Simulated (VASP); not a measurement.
# ThN (P-6m2) in VASP: further runs

The runs below take ThN through single point, relaxation of shape and atoms at fixed volume, with PBE.

All numbers are computed with VASP 6.6.1; they aren't measurements. Logs are shortened: lines on timing, memory, paths and dates and some standing lists are left out, and cuts for length are marked.

## (1) The crystal as given

The structure is hexagonal, space group P-6m2 (No. 187). Conventional cell: a = 3.494 Å, b = 3.494 Å, c = 3.274 Å, α = 90.00°, β = 90.00°, γ = 120.00°. Th (site symmetry -6m2) has 6 N at 2.60 Å as nearest neighbours. N (site symmetry -6m2) has 6 Th at 2.60 Å as nearest neighbours.

The cell comes from a database or a generator and needn't be the stable form of this composition.

## (2) Single point, PBE

INCAR reads:

```
SYSTEM = ThN
PREC = Accurate ; ENCUT = 520
EDIFF = 1E-6 ; ISMEAR = 0
SIGMA = 0.05 ; LREAL = .FALSE.
LASPH = .TRUE. ; NELM = 100
ALGO = Normal ; ISIF = 2
LWAVE = .FALSE. ; LCHARG = .FALSE.
GGA = PE ; NBANDS = 16
```

KPOINTS reads:

```
Automatic mesh
0
G
  12 12 10
  0 0 0
```

POSCAR reads:

```
ThN
1.0
    3.4943685024      0.0000000000      0.0000000000
   -1.7471842512      3.0262118932      0.0000000000
    0.0000000000      0.0000000000      3.2740544910
Th N
1 1
Direct
    0.0000000000      0.0000000000      0.0000000000
    0.6666666667      0.3333333333      0.5000000000
```

Potentials or basis: VASP PAW PBE potentials, release 64 (Th, N).

Started as:

```bash
$ cat potpaw_PBE.64/Th/POTCAR potpaw_PBE.64/N/POTCAR > POTCAR
$ mpirun -np 1 vasp_std > vasp.out
```

OUTCAR:

```text
SYSTEM = ThN
   PREC = Accurate
   ENCUT = 520
   EDIFF = 1E-6
   ISMEAR = 0
   LREAL = .FALSE.
   LASPH = .TRUE.
   NELM = 100
   ISIF = 2
   GGA = PE

 ion  position               nearest neighbor table
   1  0.000  0.000  0.000-   2 2.60   2 2.60   2 2.60   2 2.60   2 2.60   2 2.60
   2  0.667  0.333  0.500-   1 2.60   1 2.60   1 2.60   1 2.60   1 2.60   1 2.60

  LATTYP: Found a hexagonal cell.
 ALAT       =     3.4943685024
 C/A-ratio  =     0.9369516949

  Lattice vectors:

 A1 = (   3.4943685024,   0.0000000000,   0.0000000000)
 A2 = (  -1.7471842512,   3.0262118932,   0.0000000000)
 A3 = (   0.0000000000,   0.0000000000,   3.2740544910)

Analysis of symmetry for initial positions (statically):
=====================================================================
 Subroutine PRICEL returns:
 Original cell was already a primitive cell.

 Routine SETGRP: Setting up the symmetry group for a
 hexagonal supercell.

 Subroutine GETGRP returns: Found 12 space group operations
 (whereof 12 operations were pure point group operations)
 out of a pool of 24 trial point group operations.

The static configuration has the point symmetry D_3h.

Analysis of symmetry for dynamics (positions and initial velocities):
=====================================================================
 Subroutine PRICEL returns:
 Original cell was already a primitive cell.

 Routine SETGRP: Setting up the symmetry group for a
 hexagonal supercell.

 Subroutine GETGRP returns: Found 12 space group operations
 (whereof 12 operations were pure point group operations)
 out of a pool of 24 trial point group operations.

The dynamic configuration has the point symmetry D_3h.

 Subroutine INISYM returns: Found 12 space group operations
 (whereof 12 operations are pure point group operations),
 and found     1 'primitive' translations

----------------------------------------------------------------------------------------

                                     Primitive cell

  volume of cell :      34.6221

  direct lattice vectors                    reciprocal lattice vectors
     3.494368502  0.000000000  0.000000000     0.286174741  0.165223064  0.000000000
    -1.747184251  3.026211893  0.000000000     0.000000000  0.330446127  0.000000000
     0.000000000  0.000000000  3.274054491     0.000000000  0.000000000  0.305431691

  length of vectors
     3.494368502  3.494368502  3.274054491     0.330446127  0.330446127  0.305431691

  position of ions in fractional coordinates (direct lattice)
     0.000000000  0.000000000  0.000000000
     0.666666667  0.333333333  0.500000000

  ion indices of the primitive-cell ions
   primitive index   ion index
                 1           1
                 2           2

----------------------------------------------------------------------------------------

 KPOINTS: Automatic mesh

Automatic generation of k-mesh.
 Grid dimensions read from file:
 generate k-points for:   12   12   10

 Generating k-lattice:

  Cartesian coordinates                     Fractional coordinates (reciprocal lattice)
     0.023847895  0.013768589  0.000000000     0.083333333  0.000000000  0.000000000
     0.000000000  0.027537177  0.000000000     0.000000000  0.083333333  0.000000000
     0.000000000  0.000000000  0.030543169     0.000000000  0.000000000  0.100000000

  Length of vectors
     0.027537177  0.027537177  0.030543169

  Shift w.r.t. Gamma in fractional coordinates (k-lattice)
     0.000000000  0.000000000  0.000000000

 Subroutine IBZKPT returns following result:
 ===========================================

 Found    114 irreducible k-points:

 Following reciprocal coordinates:
            Coordinates               Weight
  0.000000  0.000000  0.000000      1.000000
  0.083333 -0.000000  0.000000      6.000000
  0.166667 -0.000000  0.000000      6.000000
  0.250000 -0.000000  0.000000      6.000000
  0.333333 -0.000000  0.000000      6.000000
  0.416667 -0.000000  0.000000      6.000000
[... 16 lines left out ...]
  0.250000 -0.000000  0.100000     12.000000
  0.333333 -0.000000  0.100000     12.000000
 [... further k-points ...]
   k-points           NKPTS =    114   k-points in BZ     NKDIM =    114   number of bands    NBANDS=     16
   number of dos      NEDOS =    301   number of ions     NIONS =      2
   total plane-waves  NPLWV =  18816
   dimension x,y,z NGX =    28 NGY =   28 NGZ =   24
   dimension x,y,z NGXF=    56 NGYF=   56 NGZF=   48
   ions per type =               1   1
   NGX,Y,Z   is equivalent  to a cutoff of  13.32, 13.32, 12.19 a.u.
   NGXF,Y,Z  is equivalent  to a cutoff of  26.64, 26.64, 24.37 a.u.
 SYSTEM =  ThN
   PREC   = accura    normal or accurate (medium, high low for compatibility)
   ISTART =      0    job   : 0-new  1-cont  2-samecut
   ICHARG =      2    charge: 1-file 2-atom 10-const
   ISPIN  =      1    spin polarized calculation?
   LNONCOLLINEAR =      F non collinear calculations
   LSORBIT =      F    spin-orbit coupling
   LASPH  =      T    aspherical Exc in radial PAW
   ENCUT  =  520.0 eV  38.22 Ry    6.18 a.u.   6.50  6.50  6.09*2*pi/ulx,y,z
   NELM   =    100;   NELMIN=  2; NELMDL= -5     # of ELM steps
   EDIFF  = 0.1E-05   stopping-criterion for ELM
   LREAL  =      F    real-space projection
   EDIFFG = 0.1E-04   stopping-criterion for IOM
   NSW    =      0    number of steps for IOM
   IBRION =     -1    ionic relax: 0-MD 1-quasi-New 2-CG
   NFREE  =      0    steps in history (QN), initial steepest desc. (CG)
   ISIF   =      2    stress and relaxation
   ISYM   =      2    0-nonsym 1-usesym 2-fastsym
   POTIM  = 0.5000    time-step for ionic-motion
   TEBEG  =    0.0;   TEEND  =   0.0 temperature during run
   PSTRESS=    0.0 pullay stress
   NELECT =      17.0000    total number of electrons
   NUPDOWN=      -1.0000    fix difference up-down
   EMIN   =  10.00;   EMAX   =-10.00  energy-range for DOS
   EFERMI =   0.00;   METHOD = LEGACY
   ISMEAR =     0;   SIGMA  =   0.05  broadening in eV -4-tet -1-fermi 0-gaus
   EFERMI_NEDOS =   21; number of points for ismear=-14 and -15
   IALGO  =     38    algorithm
   IMIX   =      4    mixing-type and parameters
     AMIX     =   0.40;   BMIX     =  1.00
     AMIX_MAG =   1.60;   BMIX_MAG =  1.00
  volume/ion in A,a.u.               =      17.31       116.82
  Fermi-wavevector in a.u.,A,eV,Ry     =   1.291536  2.440649 22.695403  1.668065
  Thomas-Fermi vector in A             =   2.423300
   LORBIT       =      0    0 simple, 1 ext, 2 COOP (PROOUT), +10 PAW based schemes
   GGA     = PE    functional components
   LHFCALC =     F    Hartree Fock is set to
   AEXX    =    0.0000 exact exchange contribution
   IVDW    =     0    specifies the selected vdW correction
   LEPSILON=     F    determine dielectric tensor
   LRPA    =     F    only Hartree local field effects (RPA)
 non-spin polarized calculation
 Gauss-broadening in eV      SIGMA  =   0.05
  energy-cutoff  :      520.00
  volume of cell :       34.62
 maximum number of plane-waves:       960
 NGX is ok and might be reduce to    28
   NGX = 13   NGY = 13   NGZ = 13

 number of electron      16.9999999 magnetization

 Free energy of the ion-electron system (eV)
  ---------------------------------------------------
  ext. energy  EPLUGINS =         0.00000000
  ---------------------------------------------------
  free energy    TOTEN  =       -18.05794275 eV

  energy without entropy =      -18.05561232  energy(sigma->0) =      -18.05677754

 E-fermi :   8.7865     XC(G=0): -11.6568

 val. band max:        8.7825846320   @ k =   0.2500   0.2500   0.1000
 cond. band min:       8.7961820578   @ k =   0.2500  -0.0000   0.5000
 fundamental gap:      0.0135974258
 Fermi energy:         8.7864586067

 k-point     1 :       0.0000    0.0000    0.0000
  band No.  band energies     occupation
      1     -30.7755      2.00000
      2      -7.7967      2.00000
      3      -7.7967      2.00000
      4      -7.7274      2.00000
      5      -5.6166      2.00000
      6       5.5127      2.00000
[... 8 lines left out ...]
     15      12.4097      0.00000
     16      12.5781      0.00000

 k-point     2 :       0.0833   -0.0000    0.0000
  band No.  band energies     occupation
      1     -30.7611      2.00000
      2      -8.1541      2.00000
      3      -7.8404      2.00000
      4      -7.7000      2.00000
      5      -5.3333      2.00000
      6       5.2349      2.00000
[... 8 lines left out ...]
     15      12.5042      0.00000
     16      12.5224      0.00000

 k-point     3 :       0.1667   -0.0000    0.0000
  band No.  band energies     occupation
      1     -30.7217      2.00000
      2      -8.8763      2.00000
      3      -7.9572      2.00000
      4      -7.6240      2.00000
      5      -4.8149      2.00000
      6       4.7437      2.00000
[... 8 lines left out ...]
     15      12.4116      0.00000
     16      12.8619      0.00000

 k-point     4 :       0.2500   -0.0000    0.0000
  band No.  band energies     occupation
      1     -30.6672      2.00000
      2      -9.6165      2.00000
      3      -8.1108      2.00000
      4      -7.5172      2.00000
      5      -4.3560      2.00000
      6       4.3570      2.00000
[... 8 lines left out ...]
     15      12.4004      0.00000
     16      12.8435      0.00000
[... 324 lines left out ...]
 k-point    22 :       0.1667   -0.0000    0.1000
  band No.  band energies     occupation
      1     -30.7013      2.00000
      2      -8.8922      2.00000
      3      -8.0246      2.00000
      4      -7.9245      2.00000
      5      -4.5061      2.00000
      6       4.7736      2.00000
[... 8 lines left out ...]
     15      12.4665      0.00000
     16      12.8668      0.00000

 k-point    23 :       0.2500   -0.0000    0.1000
  band No.  band energies     occupation
      1     -30.6471      2.00000
      2      -9.5748      2.00000
      3      -8.0763      2.00000
      4      -7.9139      2.00000
      5      -4.1708      2.00000
      6       4.3940      2.00000
[... 8 lines left out ...]
     15      12.4822      0.00000
     16      12.7193      0.00000

 k-point    24 :       0.3333   -0.0000    0.1000
  band No.  band energies     occupation
      1     -30.5920      2.00000
      2     -10.1606      2.00000
      3      -8.2221      2.00000
      4      -7.7758      2.00000
      5      -3.9672      2.00000
      6       4.1304      2.00000
[... 8 lines left out ...]
     15      12.5183      0.00000
     16      12.5402      0.00000

 [... further k-points ...]
[... 5 lines left out ...]
  --------------------------------------------------------------------------------------
  -------------------------------------------------------------------------------------
  Total        0.0117736      0.0117736      0.0322595      0.0000000     -0.0000000      0.0000000
  in kB        0.5448357      0.5448357      1.4928419      0.0000000     -0.0000000      0.0000000
  external PRESSURE =       0.8608378 kB  Pullay stress =       0.0000000 kB

 VOLUME and BASIS-vectors are now :
 -----------------------------------------------------------------------------
  energy-cutoff  :      520.00
  volume of cell :       34.62
      direct lattice vectors                 reciprocal lattice vectors
     3.494368502  0.000000000  0.000000000     0.286174741  0.165223064  0.000000000
    -1.747184251  3.026211893  0.000000000     0.000000000  0.330446127  0.000000000
     0.000000000  0.000000000  3.274054491     0.000000000  0.000000000  0.305431691

 POSITION                                       TOTAL-FORCE (eV/Angst)
 -----------------------------------------------------------------------------------
      0.00000      0.00000      0.00000        -0.000000      0.000000      0.000000
      1.74718      1.00874      1.63703         0.000000     -0.000000      0.000000
 -----------------------------------------------------------------------------------
    total drift:                               -0.000000      0.000000      0.000000

  FREE ENERGIE OF THE ION-ELECTRON SYSTEM (eV)
  ---------------------------------------------------
  free  energy   TOTEN  =       -18.0579427516 eV

  energy  without entropy=      -18.0556123195  energy(sigma->0) =      -18.05677754
```

Run time: 30 s. Hardware: 1 thread of Intel Xeon 6975P-C (Granite Rapids), shared host; peak memory 0.21 GiB.

What came out:

* Free energy: -18.0579 eV
* Pressure: 0.1 GPa
* Band gap on the k mesh: none (metal or under the smearing width)

Caveat: spin-orbit coupling is left out, which moves the levels of the heavy elements.

## (3) Relaxation of shape and atoms at fixed volume, PBE

INCAR reads:

```
ALGO = Normal
EDIFF = 1E-6
EDIFFG = -0.01
ENCUT = 600
GGA = PE
IBRION = 2
ISIF = 4
ISMEAR = 0
LASPH = T
LCHARG = F
LREAL = F
LWAVE = F
NELM = 100
NSW = 60
PREC = Accurate
SIGMA = 0.05
```

KPOINTS reads:

```
k-points
0
Gamma
  12 12 10
```

POSCAR reads:

```
ThN
1.0
    3.4921305492      0.0000000000      0.0000000000
   -1.7460652746      3.0242737689      0.0000000000
    0.0000000000      0.0000000000      3.2782522313
Th N
1 1
Direct
    0.0000000000      0.0000000000      0.0000000000
    0.6666666667      0.3333333333      0.5000000000
```

Potentials or basis: VASP PAW PBE potentials, release 64 (Th, N).

Started as:

```bash
$ cat potpaw_PBE.64/Th/POTCAR potpaw_PBE.64/N/POTCAR > POTCAR
$ mpirun -np 1 vasp_std > vasp.out
```

It took 36 s on 1 thread of Intel Xeon 6975P-C (Granite Rapids), shared host; peak memory 0.23 GiB.

The run converged. Its results:

* Free energy: -18.0594 eV
* Energy gained by relaxing: 0.0 meV/atom
* Ionic steps: 2
* Pressure after relaxing: 0.0 GPa
* Band gap on the k mesh: none (metal or under the smearing width)

Stress tensor (GPa, compression positive):
```
-0.01  0.00  0.00
 0.00 -0.01  0.00
 0.00  0.00  0.10
```

Final structure:
```
Th N
1.0
     3.49462    0.00000    0.00000
    -1.74731    3.02643    0.00000
     0.00000    0.00000    3.27358
Th N
1 1
Direct
  0.00000 0.00000 0.00000
  0.66667 0.33333 0.50000
```

Levels at points of the mesh, in eV from the Fermi level:
```
           k point  band 7  band 8  band 9  band 10  band 11  band 12
(0.00, 0.00, 0.00)   -3.28   -2.15   -1.80    -0.42     2.14     2.14
(0.50, 0.00, 0.00)   -3.43   -2.17   -1.53     1.63     1.87     2.50
(0.00, 0.00, 0.50)   -3.27   -3.27    0.19     1.72     1.87     1.87
(0.50, 0.00, 0.50)   -4.04   -3.58    1.77     2.14     2.16     2.49
```

Caveat: spin-orbit coupling is left out, which moves the levels of the heavy elements.

## (4) Single point, PBE

This run uses another cell than the first one, of 20.04 Å³/atom, 1.158 times its volume.

INCAR reads:

```
SYSTEM = ThN
  PREC = Accurate
  ENCUT = 520
  EDIFF = 1E-7
  ISMEAR = 0
  SIGMA = 0.05
  LREAL = .False.
  LASPH = .True.
  NELM = 100
  ALGO = Normal
  ISIF = 2
  LWAVE = .False.
  LCHARG = .False.
  GGA = PE
  NBANDS = 16
```

KPOINTS reads:

```
Automatic mesh
0
Gamma
  6 6 6
  0 0 0
```

POSCAR reads:

```
ThN
1.0
    3.6194845531      0.0000000000      0.0000000000
   -1.8097422766      3.1345655716      0.0000000000
    0.0000000000      0.0000000000      3.5324375997
Th N
1 1
Direct
    0.0000000000      0.0000000000      0.0000000000
    0.6666666667      0.3333333333      0.5000000000
```

Started as:

```bash
$ cat potpaw_PBE.64/Th/POTCAR potpaw_PBE.64/N/POTCAR > POTCAR
$ mpirun -np 1 vasp_std > vasp.out
```

Run time: 13 s. Hardware: 1 thread of Intel Xeon 6975P-C (Granite Rapids), shared host; peak memory 0.17 GiB.

It converged, with:

```yaml
Free_energy: -17.6899 eV
Pressure: -16.9 GPa
Band_gap_on_the_k_mesh: none (metal or under the smearing width)
```

Stress tensor (GPa, compression positive):
```
-12.74   0.00   0.00
  0.00 -12.74   0.00
  0.00   0.00 -25.25
```

Levels at points of the mesh, in eV from the Fermi level:
| k point | band 6 | band 7 | band 8 | band 9 | band 10 | band 11 | band 12 | band 13 |
| --- | --- | --- | --- | --- | --- | --- | --- | --- |
| (0.00, 0.00, 0.00) | -2.45 | -2.45 | -1.83 | -1.63 | -0.12 | 2.09 | 2.09 | 2.36 |
| (0.50, 0.00, 0.00) | -4.16 | -2.96 | -1.74 | -1.18 | 1.60 | 1.77 | 2.13 | 2.68 |
| (0.00, 0.00, 0.50) | -5.03 | -2.36 | -2.36 | 0.25 | 1.60 | 1.76 | 1.76 | 2.44 |
| (0.50, 0.00, 0.50) | -3.81 | -3.06 | -3.00 | 1.34 | 1.81 | 1.90 | 2.41 | 2.49 |

Caveat: so large a pressure means that the cell lies far from this level's equilibrium, or that cutoff or potentials fall short; spin-orbit coupling is left out, which moves the levels of the heavy elements.

## (5) Summary

```tsv
task	cell	k mesh	cutoff (eV)	gap on the mesh (eV)	pressure (GPa)
single point	P-6m2, 17.31 Å³/atom	12 × 12 × 10	520	none	0.1
relaxation of shape and atoms at fixed volume	relaxed at fixed volume	12 × 12 × 10	600	none	0.0
single point	P-6m2, 20.04 Å³/atom	6 × 6 × 6	520	none	-16.9
```

Alike in all rows: level PBE; potentials or basis VASP PAW PBE potentials, release 64 (Th, N); no spin polarisation; smearing gaussian 0.05 eV.

Caveats: spin-orbit coupling is left out, which moves the levels of the heavy elements; so large a pressure means that the cell lies far from this level's equilibrium, or that cutoff or potentials fall short (some runs).

Total energies depend on the potentials used, so only differences within one code and one set of settings carry meaning.
